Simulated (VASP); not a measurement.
A convergence study with VASP on SnO2 (rutile): one setting is varied, all else stays as given below, so the limit is that of these other settings. The cell's lengths are 1 % over those of the tabulated start and one atom is moved, so it is off equilibrium.

```
SnO2
1.0
    4.78740     0.00000     0.00000
    0.00000     4.78740     0.00000
    0.00000     0.00000     3.22190
Sn O
2 4
Direct
  0.00000   0.00000   0.00000
  0.50000   0.50000   0.50000
  0.30700   0.30700   0.00000
  0.80700   0.19300   0.50000
  0.19300   0.80700   0.50000
  0.70566   0.69300   0.00000
```

Calculation: PBE GGA, VASP's PBE PAW potentials (set 64) (plane waves; VASP). The tightest run used: 1000 eV cut-off, 5×5×8 Γ-centred mesh, Gaussian smearing of 0.050 eV, potentials Sn_d O.

Gaps are read on the run's mesh, which can miss a band edge.

```csv
setting,E (eV/atom),pressure (GPa),largest force (eV/Å),gap on the mesh (eV),plane waves
ENCUT = 250,-6.4329,-84.15,0.767,0.738,673
ENCUT = 300,-6.3023,-36.92,0.920,0.790,881
ENCUT = 350,-6.2467,-11.91,0.860,0.871,1110
ENCUT = 400,-6.2234,-0.85,0.827,0.872,1371
ENCUT = 450,-6.2134,3.34,0.842,0.870,1615
```

**Question.** These are the cheaper rows. Estimate the results at ENCUT = 1000, and how far the last row shown lies from them.

**Answer.** 
```tsv
quantity	tightest run	last row shown is off by
E (eV/atom)	-6.2153	0.0019
pressure (GPa)	4.65	-1.31
largest force (eV/Å)	0.842	0.000
gap on the mesh (eV)	0.872	-0.002
```

Left out are rungs that failed or repeat a setting and relaxations that didn't move; long series are thinned to 24 rows.

The compound is SnO2 in the rutile structure. The cell was not relaxed at this level, it is distorted from the ideal structure.
